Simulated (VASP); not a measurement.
Level of theory: PBEsol GGA, VASP's PBE PAW potentials (set 64) (plane waves; VASP 6.6.1).

Gaps are without spin-orbit coupling.

- volume per atom = 10.36 Å^3/atom
- band gap (over mesh and band path) = 1.83 eV
- smallest direct gap (over mesh and band path) = 1.83 eV

Which relaxed crystal gives these values?
A) LiBr, Fm-3m (225)
B) Mg3Sb2, P-3m1 (164)
C) TiO2, P4_2/mnm (136)
D) Cd4TeSe3, Pmm2 (25)

C, TiO2, P4_2/mnm (136)
